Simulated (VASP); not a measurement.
# Ag2Ir in VASP: further runs

Runs on Ag2Ir. Level: PBE. Tasks: single point.

All numbers are computed with VASP 6.6.1; they aren't measurements. Logs are shortened: lines on timing, memory, paths and dates and some standing lists are left out, and cuts for length are marked.

**1. Starting point**

The cell holds a slab with vacuum, 3 atoms: a = 2.757 Å, b = 2.757 Å, c = 32.668 Å, α = 90.00°, β = 90.00°, γ = 120.00°.

The cell was built by a generator and needn't be a form met in nature.

**2. Single point, PBE**

The input, INCAR:

```
SYSTEM = Ag2Ir
ALGO = Normal ; DIPOL = 0.5 0.5 0.236
EDIFF = 1E-7 ; ENCUT = 520
GGA = PE ; IDIPOL = 3
ISIF = 2 ; ISMEAR = 0
LASPH = .True. ; LCHARG = .False.
LDIPOL = .True. ; LREAL = .False.
LWAVE = .False. ; NBANDS = 22
NELM = 60 ; PREC = Accurate
SIGMA = 0.1
```

The input, KPOINTS:

```
k-points
0
Gamma
  12 12 1
  0 0 0
```

The input, POSCAR:

```
Ag2Ir
1.0
    2.7569333062      0.0000029310      0.0000000000
   -1.3784691915      2.3875728142      0.0000000000
    0.0000000000      0.0000000000     32.6681001532
Ag Ir
2 1
Direct
    0.0000000000      0.0000000000      0.1615534218
    0.6666666667      0.3333333333      0.3108967644
    0.3333333333      0.6666666667      0.2362250931
```

Potentials or basis: VASP PAW PBE potentials, release 64 (Ag, Ir).

Command:

```sh
> cat potpaw_PBE.64/Ag/POTCAR potpaw_PBE.64/Ir/POTCAR > POTCAR
> mpirun -np 1 vasp_std > vasp.out
```

OUTCAR:

```text
SYSTEM = Ag2Ir
   EDIFF = 1E-7
   ENCUT = 520
   GGA = PE
   ISIF = 2
   ISMEAR = 0
   LASPH = .True.
   LREAL = .False.
   NELM = 60
   PREC = Accurate

 ion  position               nearest neighbor table
   1  0.000  0.000  0.162-   3 2.91   3 2.91   3 2.91
   2  0.667  0.333  0.311-   3 2.91   3 2.91   3 2.91
   3  0.333  0.667  0.236-   2 2.91   2 2.91   1 2.91   1 2.91   1 2.91   2 2.91

  LATTYP: Found a hexagonal cell.
 ALAT       =     2.7569333062
 C/A-ratio  =    11.8494343261

  Lattice vectors:

 A1 = (   2.7569333062,   0.0000029310,   0.0000000000)
 A2 = (  -1.3784691915,   2.3875728142,   0.0000000000)
 A3 = (   0.0000000000,   0.0000000000,  32.6681001532)

Analysis of symmetry for initial positions (statically):
=====================================================================
 Subroutine PRICEL returns:
 Original cell was already a primitive cell.

 Routine SETGRP: Setting up the symmetry group for a
 hexagonal supercell.

 Subroutine GETGRP returns: Found 12 space group operations
 (whereof  6 operations were pure point group operations)
 out of a pool of 24 trial point group operations.

The static configuration has the point symmetry C_3v.
 The point group associated with its full space group is D_3d.

Analysis of symmetry for dynamics (positions and initial velocities):
=====================================================================
 Subroutine PRICEL returns:
 Original cell was already a primitive cell.

 Routine SETGRP: Setting up the symmetry group for a
 hexagonal supercell.

 Subroutine GETGRP returns: Found 12 space group operations
 (whereof  6 operations were pure point group operations)
 out of a pool of 24 trial point group operations.

The dynamic configuration has the point symmetry C_3v.
 The point group associated with its full space group is D_3d.

 Subroutine INISYM returns: Found 12 space group operations
 (whereof  6 operations are pure point group operations),
 and found     1 'primitive' translations

----------------------------------------------------------------------------------------

                                     Primitive cell

  volume of cell :     215.0339

  direct lattice vectors                    reciprocal lattice vectors
     2.756933306  0.000002931  0.000000000     0.362721646  0.209417954  0.000000000
    -1.378469192  2.387572814  0.000000000    -0.000000445  0.418835137  0.000000000
     0.000000000  0.000000000 32.668100153     0.000000000  0.000000000  0.030610902

  length of vectors
     2.756933306  2.756933306 32.668100153     0.418835137  0.418835137  0.030610902

  position of ions in fractional coordinates (direct lattice)
     0.000000000  0.000000000  0.161553422
     0.666666667  0.333333333  0.310896764
     0.333333333  0.666666667  0.236225093

  ion indices of the primitive-cell ions
   primitive index   ion index
                 1           1
                 2           2
                 3           3

----------------------------------------------------------------------------------------

 KPOINTS: k-points

Automatic generation of k-mesh.
 Grid dimensions read from file:
 generate k-points for:   12   12    1

 Generating k-lattice:

  Cartesian coordinates                     Fractional coordinates (reciprocal lattice)
     0.030226804  0.017451496  0.000000000     0.083333333 -0.000000000  0.000000000
    -0.000000037  0.034902928  0.000000000     0.000000000  0.083333333  0.000000000
     0.000000000  0.000000000  0.030610902     0.000000000  0.000000000  1.000000000

  Length of vectors
     0.034902928  0.034902928  0.030610902

  Shift w.r.t. Gamma in fractional coordinates (k-lattice)
     0.000000000  0.000000000  0.000000000

 Subroutine IBZKPT returns following result:
 ===========================================

 Found     19 irreducible k-points:

 Following reciprocal coordinates:
            Coordinates               Weight
  0.000000  0.000000  0.000000      1.000000
  0.083333  0.000000  0.000000      6.000000
  0.166667 -0.000000  0.000000      6.000000
  0.250000  0.000000  0.000000      6.000000
  0.333333  0.000000  0.000000      6.000000
  0.416667 -0.000000  0.000000      6.000000
[... 11 lines left out ...]
  0.333333  0.250000  0.000000     12.000000
  0.333333  0.333333  0.000000      2.000000
   k-points           NKPTS =     19   k-points in BZ     NKDIM =     19   number of bands    NBANDS=     22
   number of dos      NEDOS =    301   number of ions     NIONS =      3
   total plane-waves  NPLWV = 144000
   dimension x,y,z NGX =    24 NGY =   24 NGZ =  250
   dimension x,y,z NGXF=    48 NGYF=   48 NGZF=  500
   ions per type =               2   1
   NGX,Y,Z   is equivalent  to a cutoff of  14.47, 14.47, 12.72 a.u.
   NGXF,Y,Z  is equivalent  to a cutoff of  28.94, 28.94, 25.44 a.u.
 SYSTEM =  Ag2Ir
   PREC   = accura    normal or accurate (medium, high low for compatibility)
   ISTART =      0    job   : 0-new  1-cont  2-samecut
   ICHARG =      2    charge: 1-file 2-atom 10-const
   ISPIN  =      1    spin polarized calculation?
   LNONCOLLINEAR =      F non collinear calculations
   LSORBIT =      F    spin-orbit coupling
   LASPH  =      T    aspherical Exc in radial PAW
   ENCUT  =  520.0 eV  38.22 Ry    6.18 a.u.   5.13  5.13 60.74*2*pi/ulx,y,z
   NELM   =     60;   NELMIN=  2; NELMDL= -5     # of ELM steps
   EDIFF  = 0.1E-06   stopping-criterion for ELM
   LREAL  =      F    real-space projection
   EDIFFG = 0.1E-05   stopping-criterion for IOM
   NSW    =      0    number of steps for IOM
   IBRION =     -1    ionic relax: 0-MD 1-quasi-New 2-CG
   NFREE  =      0    steps in history (QN), initial steepest desc. (CG)
   ISIF   =      2    stress and relaxation
   ISYM   =      2    0-nonsym 1-usesym 2-fastsym
   POTIM  = 0.5000    time-step for ionic-motion
   TEBEG  =    0.0;   TEEND  =   0.0 temperature during run
   PSTRESS=    0.0 pullay stress
   NELECT =      31.0000    total number of electrons
   NUPDOWN=      -1.0000    fix difference up-down
   EMIN   =  10.00;   EMAX   =-10.00  energy-range for DOS
   EFERMI =   0.00;   METHOD = LEGACY
   ISMEAR =     0;   SIGMA  =   0.10  broadening in eV -4-tet -1-fermi 0-gaus
   EFERMI_NEDOS =   21; number of points for ismear=-14 and -15
   IALGO  =     38    algorithm
   IMIX   =      4    mixing-type and parameters
     AMIX     =   0.40;   BMIX     =  1.00
     AMIX_MAG =   1.60;   BMIX_MAG =  1.00
  volume/ion in A,a.u.               =      71.68       483.71
  Fermi-wavevector in a.u.,A,eV,Ry     =   0.858407  1.622153 10.025615  0.736862
  Thomas-Fermi vector in A             =   1.975606
   LORBIT       =      0    0 simple, 1 ext, 2 COOP (PROOUT), +10 PAW based schemes
   GGA     = PE    functional components
   LHFCALC =     F    Hartree Fock is set to
   AEXX    =    0.0000 exact exchange contribution
   IVDW    =     0    specifies the selected vdW correction
   LEPSILON=     F    determine dielectric tensor
   LRPA    =     F    only Hartree local field effects (RPA)
 non-spin polarized calculation
 Gauss-broadening in eV      SIGMA  =   0.10
  energy-cutoff  :      520.00
  volume of cell :      215.03
 maximum number of plane-waves:      5819
 NGX is ok and might be reduce to    24
   NGX = 11   NGY = 11   NGZ =121

 number of electron      30.9999995 magnetization

 dipolmoment           0.000000      0.000000     -0.000001 electrons x Angstroem

 Free energy of the ion-electron system (eV)
  ---------------------------------------------------
  ext. energy  EPLUGINS =         0.00000000
  ---------------------------------------------------
  free energy    TOTEN  =       -12.77214537 eV

  energy without entropy =      -12.75984424  energy(sigma->0) =      -12.76599481

 E-fermi :  -1.8956     XC(G=0):  -3.4067

 val. band max:       -1.9446966850   @ k =   0.1667   0.0833   0.0000
 cond. band min:      -1.8919060085   @ k =   0.2500   0.0000   0.0000
 fundamental gap:      0.0527906765
 Fermi energy:        -1.8955640501

 k-point     1 :       0.0000    0.0000    0.0000
  band No.  band energies     occupation
      1     -10.1303      2.00000
      2      -8.2756      2.00000
      3      -8.2165      2.00000
      4      -6.3084      2.00000
      5      -6.3084      2.00000
      6      -6.2838      2.00000
[... 14 lines left out ...]
     21       2.8456      0.00000
     22       3.1193      0.00000

 k-point     2 :       0.0833    0.0000    0.0000
  band No.  band energies     occupation
      1      -9.8809      2.00000
      2      -8.0765      2.00000
      3      -8.0273      2.00000
      4      -6.3863      2.00000
      5      -6.3714      2.00000
      6      -6.1870      2.00000
[... 14 lines left out ...]
     21       3.0408      0.00000
     22       3.2992      0.00000

 k-point     3 :       0.1667   -0.0000    0.0000
  band No.  band energies     occupation
      1      -9.2039      2.00000
      2      -7.6268      2.00000
      3      -7.5655      2.00000
      4      -6.5273      2.00000
      5      -6.4847      2.00000
      6      -6.1028      2.00000
[... 14 lines left out ...]
     21       3.6229      0.00000
     22       3.8392      0.00000
[... 351 lines left out ...]
 k-point    18 :       0.3333    0.2500    0.0000
  band No.  band energies     occupation
      1      -7.1389      2.00000
      2      -7.0293      2.00000
      3      -6.8717      2.00000
      4      -6.7144      2.00000
      5      -6.4969      2.00000
      6      -6.1279      2.00000
[... 14 lines left out ...]
     21       5.7639      0.00000
     22       6.7433      0.00000

 k-point    19 :       0.3333    0.3333    0.0000
  band No.  band energies     occupation
      1      -6.9373      2.00000
      2      -6.7717      2.00000
      3      -6.7717      2.00000
      4      -6.3919      2.00000
      5      -6.2222      2.00000
      6      -6.2222      2.00000
[... 14 lines left out ...]
     21       5.1180      0.00000
     22       6.7488      0.00000

------------------------ aborting loop because EDIFF is reached ----------------------------------------

 vacuum level on the upper side and lower side of the slab       (xc-potential included)        -0.134        -0.134

  FORCE on cell =-STRESS in cart. coord.  units (eV):
  Direction    XX          YY          ZZ          XY          YZ          ZX
  --------------------------------------------------------------------------------------
  -------------------------------------------------------------------------------------
  Total       -0.0318799     -0.0318799     -0.0384552      0.0000000      0.0000000      0.0000000
  in kB       -0.2375308     -0.2375308     -0.2865221      0.0000000      0.0000000      0.0000000
  external PRESSURE =      -0.2538612 kB  Pullay stress =       0.0000000 kB

 VOLUME and BASIS-vectors are now :
 -----------------------------------------------------------------------------
  energy-cutoff  :      520.00
  volume of cell :      215.03
      direct lattice vectors                 reciprocal lattice vectors
     2.756933306  0.000002931  0.000000000     0.362721646  0.209417954  0.000000000
    -1.378469192  2.387572814  0.000000000    -0.000000445  0.418835137  0.000000000
     0.000000000  0.000000000 32.668100153     0.000000000  0.000000000  0.030610902

 POSITION                                       TOTAL-FORCE (eV/Angst)
 -----------------------------------------------------------------------------------
      0.00000      0.00000      5.27764         0.000000      0.000000      0.002494
      1.37847      0.79586     10.15641        -0.000000      0.000000     -0.002494
     -0.00000      1.59172      7.71703        -0.000000      0.000000      0.000000
 -----------------------------------------------------------------------------------
    total drift:                               -0.000000      0.000000     -0.000105

  FREE ENERGIE OF THE ION-ELECTRON SYSTEM (eV)
  ---------------------------------------------------
  free  energy   TOTEN  =       -12.7721453733 eV

  energy  without entropy=      -12.7598442431  energy(sigma->0) =      -12.76599481

 vacuum level on the upper side and lower side of the slab         2.963         2.963
```

Run time: 2.9 min. Hardware: 1 thread of Intel Xeon 6975P-C (Granite Rapids), shared host; peak memory 0.4 GiB.

What came out:

| Property | Result |
| --- | --- |
| Free energy | -12.7721 eV |
| Band gap on the k mesh | none (metal or under the smearing width) |

Forces in eV/Å, atoms in the order of the input:
```
Ag   0.000  0.000  0.002
Ag   0.000  0.000 -0.002
Ir   0.000  0.000  0.000
```

Levels at points of the mesh, in eV from the Fermi level:
```csv
k point,band 11,band 12,band 13,band 14,band 15,band 16,band 17,band 18,band 19,band 20
"(0.00, 0.00, 0.00)",-3.21,-3.02,-3.02,-2.23,-2.23,-1.09,0.30,0.33,0.33,4.50
"(0.50, 0.00, 0.00)",-2.26,-2.25,-1.12,-0.32,0.89,1.72,2.25,3.18,5.69,5.86
```

The run has no spin-orbit coupling, so splittings on Ir are missing.

(Continued in part 2 of 2.)
